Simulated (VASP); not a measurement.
Level of theory: PBE GGA, VASP's PBE PAW potentials (set 64) (plane waves; VASP 6.6.1).

Input for VASP

### KPOINTS
```
K-points
0
M
2 2 2
0 0 0
```

**INCAR**
```
! general
SYSTEM=Al32N
PREC  =Normal
ENCUT =400   ! plane-wave cut-off (eV)
LREAL =Auto
LASPH =.TRUE.   ! aspherical one-centre terms
ISYM  =0

! electronic loop
EDIFF =1E-5   ! SCF stop (eV)
NELM  =100   ! most electronic steps
NELMIN=4
ALGO  =Fast

! smearing
ISMEAR=1
SIGMA =0.1

! functional
GGA   =PE

! ions
IBRION=2   ! conjugate gradients
NSW   =60
ISIF  =2
EDIFFG=-0.03   ! ionic stop

! output
LWAVE =.FALSE.
LCHARG=.FALSE.
```

POSCAR:
```
Al32N
1.0
  8.0715331279   0.0000000000   0.0000000000
  0.0000000000   8.0715331279   0.0000000000
  0.0000000000   0.0000000000   8.0715331279
Al N
32 1
direct
  0.5003760000   0.0015420000  -0.0015490000
  0.7500800000   0.2529110000   0.0029360000
  0.7472270000  -0.0021690000   0.2466780000
 -0.0004380000  -0.0034820000  -0.0003200000
  0.2511050000   0.2483590000   0.0013060000
  0.5006730000   0.4964740000   0.0004360000
  0.7482170000   0.7493710000  -0.0016040000
  0.2514310000  -0.0004410000   0.2474580000
  0.5003310000   0.2520760000   0.2485660000
  0.7479400000   0.4991700000   0.2532320000
  0.5035260000   0.0012770000   0.5029840000
  0.7525610000   0.2490960000   0.4969790000
  0.7511360000   0.0004280000   0.7489750000
 -0.0020370000   0.4993080000  -0.0002300000
  0.2482910000   0.7484580000  -0.0003130000
  0.0026710000   0.2506390000   0.2483960000
  0.2483550000   0.4996640000   0.2478180000
  0.4977880000   0.7501040000   0.2469420000
 -0.0001220000  -0.0010210000   0.5015380000
  0.2518280000   0.2514160000   0.5014010000
  0.4990640000   0.5012450000   0.4988140000
  0.7505390000   0.7487100000   0.4995940000
  0.2467520000  -0.0019060000   0.7534930000
  0.4980040000   0.2514180000   0.7511150000
  0.7516590000   0.4998150000   0.7507160000
 -0.0032080000   0.7468340000   0.2477700000
 -0.0025790000   0.4970380000   0.4972540000
  0.2503950000   0.7476880000   0.5033490000
  0.0013450000   0.2503040000   0.7515350000
  0.2482510000   0.5031610000   0.7525130000
  0.5016760000   0.7498540000   0.7525340000
  0.0018130000   0.7511880000   0.7530660000
  0.5009900000   0.2490070000   0.5003910000
```

POTCAR, in this order: Al N (PBE.64 set). Program: vasp_std.

The run wrote:

### OSZICAR
```
       N       E                     dE             d eps       ncg     rms          rms(c)
DAV:   1     0.150092436806E+03    0.15009E+03   -0.30845E+04   536   0.986E+02
DAV:   2    -0.108136625909E+03   -0.25823E+03   -0.24602E+03   653   0.146E+02
DAV:   3    -0.129936143200E+03   -0.21800E+02   -0.21161E+02   656   0.383E+01
DAV:   4    -0.130457204540E+03   -0.52106E+00   -0.51753E+00   648   0.646E+00
DAV:   5    -0.130464921346E+03   -0.77168E-02   -0.77067E-02   648   0.803E-01    0.115E+01
RMM:   6    -0.128062232968E+03    0.24027E+01   -0.16442E+01   588   0.805E+00    0.558E+00
RMM:   7    -0.127599596411E+03    0.46264E+00   -0.99502E-01   536   0.308E+00    0.336E+00
RMM:   8    -0.127452753138E+03    0.14684E+00   -0.20889E-01   536   0.138E+00    0.590E-01
RMM:   9    -0.127442242437E+03    0.10511E-01   -0.53874E-02   582   0.556E-01    0.267E-01
RMM:  10    -0.127441628424E+03    0.61401E-03   -0.57595E-03   560   0.228E-01    0.152E-01
RMM:  11    -0.127441764804E+03   -0.13638E-03   -0.12921E-03   544   0.117E-01    0.424E-02
RMM:  12    -0.127441739857E+03    0.24946E-04   -0.64242E-04   592   0.620E-02    0.275E-02
RMM:  13    -0.127441741284E+03   -0.14263E-05   -0.74844E-05   489   0.296E-02
   1 F= -.12744174E+03 E0= -.12742184E+03  d E =-.127442E+03
       N       E                     dE             d eps       ncg     rms          rms(c)
DAV:   1    -0.127496170206E+03   -0.54430E-01   -0.60176E-01   624   0.296E+00    0.268E-01
RMM:   2    -0.127506081545E+03   -0.99113E-02   -0.12413E-01   536   0.102E+00    0.291E-01
RMM:   3    -0.127504362814E+03    0.17187E-02   -0.68131E-03   545   0.318E-01    0.208E-01
RMM:   4    -0.127503558555E+03    0.80426E-03   -0.85914E-03   568   0.218E-01    0.884E-02
RMM:   5    -0.127503431028E+03    0.12753E-03   -0.79125E-04   536   0.892E-02    0.665E-02
RMM:   6    -0.127503555045E+03   -0.12402E-03   -0.83724E-04   558   0.615E-02    0.650E-02
RMM:   7    -0.127503447605E+03    0.10744E-03   -0.10769E-03   602   0.682E-02    0.251E-02
RMM:   8    -0.127503443559E+03    0.40461E-05   -0.48014E-05   446   0.237E-02
   2 F= -.12750344E+03 E0= -.12748237E+03  d E =-.617023E-01
       N       E                     dE             d eps       ncg     rms          rms(c)
DAV:   1    -0.127519692892E+03   -0.16245E-01   -0.70235E-01   554   0.319E+00    0.292E-01
RMM:   2    -0.127531382599E+03   -0.11690E-01   -0.14710E-01   536   0.110E+00    0.315E-01
RMM:   3    -0.127529358003E+03    0.20246E-02   -0.79899E-03   544   0.345E-01    0.225E-01
RMM:   4    -0.127528442631E+03    0.91537E-03   -0.95138E-03   561   0.230E-01    0.948E-02
RMM:   5    -0.127528306625E+03    0.13601E-03   -0.90359E-04   538   0.945E-02    0.737E-02
RMM:   6    -0.127528462027E+03   -0.15540E-03   -0.96568E-04   562   0.654E-02    0.735E-02
RMM:   7    -0.127528331870E+03    0.13016E-03   -0.14371E-03   621   0.770E-02    0.303E-02
RMM:   8    -0.127528320025E+03    0.11845E-04   -0.51789E-05   452   0.251E-02    0.258E-02
RMM:   9    -0.127528303898E+03    0.16127E-04   -0.65494E-05   435   0.172E-02    0.549E-03
RMM:  10    -0.127528304310E+03   -0.41210E-06   -0.62225E-06   278   0.751E-03
   3 F= -.12752830E+03 E0= -.12750627E+03  d E =-.865630E-01
       N       E                     dE             d eps       ncg     rms          rms(c)
DAV:   1    -0.127528420288E+03   -0.11639E-03   -0.60181E-03   624   0.293E-01    0.254E-02
RMM:   2    -0.127528510288E+03   -0.90000E-04   -0.11592E-03   536   0.997E-02    0.282E-02
RMM:   3    -0.127528495310E+03    0.14978E-04   -0.65411E-05   468   0.315E-02    0.205E-02
RMM:   4    -0.127528488627E+03    0.66831E-05   -0.79149E-05   454   0.214E-02
   4 F= -.12752849E+03 E0= -.12750639E+03  d E =-.867473E-01
       N       E                     dE             d eps       ncg     rms          rms(c)
DAV:   1    -0.127538129659E+03   -0.96343E-02   -0.14918E-01   557   0.132E+00    0.135E-01
RMM:   2    -0.127538278866E+03   -0.14921E-03   -0.91751E-03   536   0.320E-01    0.580E-02
RMM:   3    -0.127538196032E+03    0.82834E-04   -0.88481E-04   536   0.108E-01    0.372E-02
RMM:   4    -0.127538198602E+03   -0.25705E-05   -0.15304E-04   551   0.428E-02    0.338E-02
RMM:   5    -0.127538202137E+03   -0.35347E-05   -0.42752E-05   442   0.212E-02
   5 F= -.12753820E+03 E0= -.12751604E+03  d E =-.971351E-02
       N       E                     dE             d eps       ncg     rms          rms(c)
DAV:   1    -0.127542077008E+03   -0.38784E-02   -0.21013E-01   584   0.157E+00    0.160E-01
RMM:   2    -0.127542289580E+03   -0.21257E-03   -0.12848E-02   536   0.378E-01    0.690E-02
RMM:   3    -0.127542181772E+03    0.10781E-03   -0.12623E-03   536   0.129E-01    0.462E-02
RMM:   4    -0.127542186966E+03   -0.51935E-05   -0.22071E-04   556   0.514E-02    0.422E-02
RMM:   5    -0.127542192019E+03   -0.50532E-05   -0.60651E-05   503   0.254E-02
   6 F= -.12754219E+03 E0= -.12752017E+03  d E =-.137034E-01
       N       E                     dE             d eps       ncg     rms          rms(c)
DAV:   1    -0.127543730680E+03   -0.15437E-02   -0.26544E-02   608   0.591E-01    0.517E-02
RMM:   2    -0.127543743964E+03   -0.13284E-04   -0.10067E-03   539   0.104E-01    0.172E-02
RMM:   3    -0.127543743089E+03    0.87517E-06   -0.10763E-04   543   0.375E-02    0.135E-02
RMM:   4    -0.127543743005E+03    0.83581E-07   -0.16804E-05   334   0.151E-02
   7 F= -.12754374E+03 E0= -.12752177E+03  d E =-.155099E-02
       N       E                     dE             d eps       ncg     rms          rms(c)
DAV:   1    -0.127544696305E+03   -0.95322E-03   -0.78737E-02   548   0.102E+00    0.855E-02
RMM:   2    -0.127544761135E+03   -0.64830E-04   -0.33009E-03   536   0.186E-01    0.314E-02
RMM:   3    -0.127544752504E+03    0.86306E-05   -0.32388E-04   544   0.659E-02    0.254E-02
RMM:   4    -0.127544752783E+03   -0.27845E-06   -0.58847E-05   484   0.265E-02
   8 F= -.12754475E+03 E0= -.12752289E+03  d E =-.256076E-02
```

OUTCAR:
```
------------------------ aborting loop because EDIFF is reached ----------------------------------------
  FORCE on cell =-STRESS in cart. coord.  units (eV):
  Direction    XX          YY          ZZ          XY          YZ          ZX
  --------------------------------------------------------------------------------------
  Total        2.9368921      2.9572804      2.8947175      0.0137063     -0.1009405     -0.0671995
  in kB        8.9480925      9.0102114      8.8195954      0.0417602     -0.3075444     -0.2047427
  external PRESSURE =       8.9259664 kB  Pullay stress =       0.0000000 kB
  volume of cell :      525.86
      direct lattice vectors                 reciprocal lattice vectors
     8.071533128  0.000000000  0.000000000     0.123892200  0.000000000  0.000000000
     0.000000000  8.071533128  0.000000000     0.000000000  0.123892200  0.000000000
     0.000000000  0.000000000  8.071533128     0.000000000  0.000000000  0.123892200
 POSITION                                       TOTAL-FORCE (eV/Angst)
 -----------------------------------------------------------------------------------
      4.03370      8.05727      8.06899         0.000482     -0.006528      0.004710
      6.06856      2.01684      0.00142         0.004097     -0.012135     -0.002061
      6.05040      8.06543      2.01411         0.017024     -0.002813     -0.005974
      8.07075      8.02889      0.00318        -0.010247      0.026277      0.000539
      2.00074      2.01460      0.00081         0.005207     -0.005951     -0.003823
      4.03266      4.04794      0.00154        -0.001614      0.006446     -0.001914
      6.07839      6.04979      8.06818         0.015518     -0.003463      0.013114
      2.01854      8.06385      2.01849        -0.007484      0.009996     -0.008537
      4.03410      2.01456      1.98758        -0.001581      0.001770     -0.012247
      6.05147      4.03521      2.01541         0.015057      0.008355      0.001188
      4.03651      8.03364      4.03918        -0.004020     -0.009106      0.001621
      6.09239      2.00921      4.03115        -0.005008      0.014852      0.009887
      6.06069      8.06882      6.05629        -0.009018     -0.005831      0.004058
      8.06920      4.06283      8.07141        -0.006634      0.009354      0.008758
      1.97723      6.05062      0.00213         0.025760     -0.011002      0.001380
      0.00179      2.01235      2.00115        -0.008007     -0.001379      0.000345
      2.01311      4.03193      2.01793         0.000483      0.012769     -0.005631
      4.03162      6.05444      1.99989         0.002015     -0.012312      0.004018
      0.00252      8.04836      4.03411        -0.007875      0.014183      0.005032
      1.98441      2.01374      4.03890        -0.014647     -0.001242     -0.001862
      4.03245      4.07276      4.03686         0.003978     -0.007806     -0.002489
      6.07025      6.05143      4.03723         0.000378     -0.006593     -0.006275
      2.01570      8.06684      6.05796        -0.000693      0.004055     -0.000104
      4.03898      2.02140      6.09017        -0.009416     -0.012956      0.013665
      6.05795      4.03363      6.05358        -0.000759      0.014343      0.009600
      8.06844      6.05030      1.98554        -0.007713     -0.010990      0.001536
      8.07059      4.04738      4.03712        -0.005828      0.005405     -0.006561
      1.99726      6.05046      4.03723         0.014235     -0.003332     -0.004836
      8.07033      2.01588      6.07131         0.004102     -0.010792     -0.001808
      2.01152      4.03695      6.05774         0.010052     -0.001158     -0.000110
      4.03594      6.05170      6.07316        -0.009823     -0.001056     -0.006048
      8.07129      6.05160      6.08744        -0.011236     -0.007097     -0.008417
      4.03869      2.01731      4.04202         0.003215      0.005736     -0.000754
 -----------------------------------------------------------------------------------
    total drift:                                0.011183      0.015283      0.005373
  FREE ENERGIE OF THE ION-ELECTRON SYSTEM (eV)
  ---------------------------------------------------
  free  energy   TOTEN  =      -127.5447527827 eV

  energy  without entropy=     -127.4791738570  energy(sigma->0) =     -127.52289314

 reached required accuracy - stopping structural energy minimisation
```
(Selected blocks of OUTCAR.)

### CONTCAR
```
Al32N
   1.00000000000000
     8.0715331279000004    0.0000000000000000    0.0000000000000000
     0.0000000000000000    8.0715331279000004    0.0000000000000000
     0.0000000000000000    0.0000000000000000    8.0715331279000004
  Al              N
    32     1
Direct
     0.4997444108059383    0.9982329296915496    0.9996847027869866
     0.7518471084639328    0.2498703355844146    0.0001757444444267
     0.7495968109882696    0.9992438961643992    0.2495321290777966
     0.9999027072555680    0.9947164440933310    0.0003939205483210
     0.2478765266644330    0.2495934265096613    0.0000999812367373
     0.4996145823790104    0.5015078578885330    0.0001912225502936
     0.7530650262383245    0.7495221162690073    0.9995843951962200
     0.2500816586488924    0.9990475661653051    0.2500756632345023
     0.4997933896839459    0.2495886881688412    0.2462451761600975
     0.7497303929683208    0.4999309026161118    0.2496934258391021
     0.5000920769623481    0.9953054753085011    0.5004235024618937
     0.7547997442068517    0.2489254957187903    0.4994274689439024
     0.7508721101869953    0.9996633594173200    0.7503277131630208
     0.9997107621715986    0.5033525231795770    0.9999844285809438
     0.2449635044701030    0.7496251254933959    0.0002634840015886
     0.0002219435198863    0.2493149251757774    0.2479271315460004
     0.2494089481204014    0.4995243036298025    0.2500055898826875
     0.4994866275533780    0.7500977314702860    0.2477712699498261
     0.0003123907888144    0.9971296425469007    0.4997953181922259
     0.2458535340436559    0.2494871075682817    0.5003884319085197
     0.4995893331244419    0.5045827946727539    0.5001349760391022
     0.7520562664778916    0.7497247331380129    0.5001808143809717
     0.2497295512713832    0.9994179844310276    0.7505342076291185
     0.5003977724991386    0.2504354093427970    0.7545245021655557
     0.7505326837449586    0.4997355446584345    0.7499908997020375
     0.9996169278473266    0.7495844264239396    0.2459926376607052
     0.9998831557204273    0.5014389168913979    0.5001674987697119
     0.2474443741752611    0.7496050639081135    0.5001818350328043
     0.9998505681965802    0.2497515241439181    0.7521885354637613
     0.2492113782569681    0.5001463061430403    0.7505071010808336
     0.5000218643806192    0.7497579818669232    0.7524172118692319
     0.9999695580536810    0.7497464556270121    0.7541868872338565
     0.5003623101306629    0.2499290060928344    0.5007751932672051
```

File OUTCAR:
```
 val. band max:        8.2789781788   @ k =   0.2500  -0.2500   0.2500

 cond. band min:       8.2960520873   @ k =  -0.2500  -0.2500   0.2500


 Fermi energy:         8.2851998468

 k-point     1 :       0.2500    0.2500    0.2500
  band No.  band energies     occupation
      1      -8.5321      2.00000
      2      -2.4588      2.00000
      3      -1.5467      2.00000
      4      -1.5450      2.00000
      5      -1.1156      2.00000
      6      -0.4518      2.00000
      7      -0.4502      2.00000
      8      -0.3853      2.00000
      9       0.4562      2.00000
     10       0.5348      2.00000
     11       0.5370      2.00000
     12       1.1458      2.00000
     13       1.1531      2.00000
     14       1.1557      2.00000
     15       1.8855      2.00000
     16       1.8883      2.00000
     17       1.8952      2.00000
     18       2.1379      2.00000
     19       2.5429      2.00000
     20       2.5439      2.00000
     21       2.7336      2.00000
     22       3.3720      2.00000
     23       3.4200      2.00000
     24       3.4222      2.00000
     25       4.0514      2.00000
     26       4.0521      2.00000
     27       4.2643      2.00000
     28       4.4237      2.00000
     29       4.4244      2.00000
     30       4.7482      2.00000
     31       5.0812      2.00000
     32       5.0824      2.00000
     33       5.1038      2.00000
     34       5.1104      2.00000
     35       5.1121      2.00000
     36       5.6627      2.00000
     37       5.8688      2.00000
     38       5.8704      2.00000
     39       6.1842      2.00000
     40       6.3024      2.00000
     41       6.3036      2.00000
     42       6.9659      2.00000
     43       7.2189      2.00000
     44       7.2206      2.00000
     45       7.2299      2.00000
     46       7.6549      2.00000
     47       7.6764      2.00000
     48       7.6792      2.00000
     49       7.7479      2.00000
     50       8.2760      1.15543
     51       8.2776      1.12752
...
```

At this cut-off the stress carries a Pulay error, which pulls relaxed volumes low.

The cell is a supercell with a defect, built from Al (fcc): N in an octahedral interstitial site, relaxed as one end point of a hop between interstitial sites. It is a metal, and the small split between the printed band edges comes from the coarse 2×2×2 k-mesh. The run is not spin-polarised, so no state with unpaired spins was tried.
